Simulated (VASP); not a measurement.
A VASP calculation is set up with these files.

### INCAR
```
SYSTEM = SrSe
PREC = Accurate
ENCUT = 400
EDIFF = 1E-6
NELM = 5
ALGO = Normal
LREAL = .FALSE.
LASPH = .TRUE.
ISMEAR = 0
SIGMA = 0.05
GGA = PE
LMAXMIX = 4
LWAVE = .FALSE.
LCHARG = .FALSE.
ISIF = 2
```

File POSCAR:
```
SrSe
1
    0.0000000000     3.1200000000     3.1200000000
    3.1200000000     0.0000000000     3.1200000000
    3.1200000000     3.1200000000     0.0000000000
Sr Se
1 1
Direct
  0.0000000000   0.0000000000   0.0000000000
  0.5000000000   0.5000000000   0.5000000000
```

**KPOINTS**
```
Automatic mesh
0
Gamma
6 6 6
0 0 0
```

POTCAR, in this order: Sr_sv Se (PBE.64 set). Program: vasp_std.

The run wrote:

### standard output
```
 POSCAR found type information on POSCAR SrSe
 POSCAR found :  2 types and       2 ions
 Reading from existing POTCAR
 Reading from existing POTCAR
 LDA part: xc-table for (Slater+PW92), standard interpolation
 POSCAR, INCAR and KPOINTS ok, starting setup
 WAVECAR not read
 entering main loop
       N       E                     dE             d eps       ncg     rms          rms(c)
DAV:   1     0.667932386215E+02    0.66793E+02   -0.65013E+03   384   0.978E+02
DAV:   2    -0.564748396256E+01   -0.72441E+02   -0.67269E+02   472   0.194E+02
DAV:   3    -0.929718580110E+01   -0.36497E+01   -0.36292E+01   504   0.430E+01
DAV:   4    -0.949490525996E+01   -0.19772E+00   -0.19761E+00   620   0.848E+00
DAV:   5    -0.949631078845E+01   -0.14055E-02   -0.14055E-02   496   0.912E-01

 -----------------------------------------------------------------------------
|                                                                             |
|           W    W    AA    RRRRR   N    N  II  N    N   GGGG   !!!           |
|           W    W   A  A   R    R  NN   N  II  NN   N  G    G  !!!           |
|           W    W  A    A  R    R  N N  N  II  N N  N  G       !!!           |
|           W WW W  AAAAAA  RRRRR   N  N N  II  N  N N  G  GGG   !            |
|           WW  WW  A    A  R   R   N   NN  II  N   NN  G    G                |
|           W    W  A    A  R    R  N    N  II  N    N   GGGG   !!!           |
|                                                                             |
|     The electronic self-consistency was not achieved in the given           |
|     number of steps (NELM). The forces and other quantities evaluated       |
|     might not be reliable so examine the results carefully. If you find     |
|     spurious results, we suggest increasing NELM, if you were close to      |
|     convergence or switching to a different ALGO or adjusting the           |
|     density mixing parameters otherwise.                                    |
|                                                                             |
 -----------------------------------------------------------------------------

   1 F= -.94963108E+01 E0= -.94963108E+01  d E =-.127827E-18
```

### OUTCAR
```
------------------------ aborting loop EDIFF was not reached (unconverged)  ----------------------------
  FORCE on cell =-STRESS in cart. coord.  units (eV):
  Direction    XX          YY          ZZ          XY          YZ          ZX
  --------------------------------------------------------------------------------------
  Total        6.0790656      6.0790656      6.0790656      0.0000000      0.0000000      0.0000000
  in kB      160.3443401    160.3443401    160.3443401      0.0000000      0.0000000      0.0000000
  external PRESSURE =     160.3443401 kB  Pullay stress =       0.0000000 kB
  volume of cell :       60.74
      direct lattice vectors                 reciprocal lattice vectors
     0.000000000  3.120000000  3.120000000    -0.160256410  0.160256410  0.160256410
     3.120000000  0.000000000  3.120000000     0.160256410 -0.160256410  0.160256410
     3.120000000  3.120000000  0.000000000     0.160256410  0.160256410 -0.160256410
 POSITION                                       TOTAL-FORCE (eV/Angst)
 -----------------------------------------------------------------------------------
      0.00000      0.00000      0.00000        -0.000000     -0.000000     -0.000000
      3.12000      3.12000      3.12000         0.000000      0.000000      0.000000
 -----------------------------------------------------------------------------------
    total drift:                               -0.000000      0.000000      0.000000
  FREE ENERGIE OF THE ION-ELECTRON SYSTEM (eV)
  ---------------------------------------------------
  free  energy   TOTEN  =        -9.4963107885 eV

  energy  without entropy=       -9.4963107885  energy(sigma->0) =       -9.49631079
```
(Selected blocks of OUTCAR.)

Task: Read input and log: which fault does this run have?
A) NSW is too small for the relaxation to finish
B) simple mixing (IMIX = 1) with AMIX above 1 overshoots
C) ENCUT is too low for a cell relaxation, so Pulay stress biases the volume
D) NELM is too small, so the electronic loop ends before EDIFF is met

Result: D, NELM is too small, so the electronic loop ends before EDIFF is met. The run did not converge; its last values are not results. Against the sound run, the energy per atom (σ→0) falls by 0.117 eV/atom; the pressure goes up by 14.75 GPa; the band gap increases by 0.67 eV.

To mend it, set NELM = 100.

The mended run (PBE GGA, plane waves, VASP's PBE PAW potentials (set 64)) converges, and its OSZICAR ends with
```
   1 F= -.92625615E+01 E0= -.92625615E+01  d E =-.692061E-22
```

The compound is SrSe in the rock salt structure. The cell was not relaxed at this level.
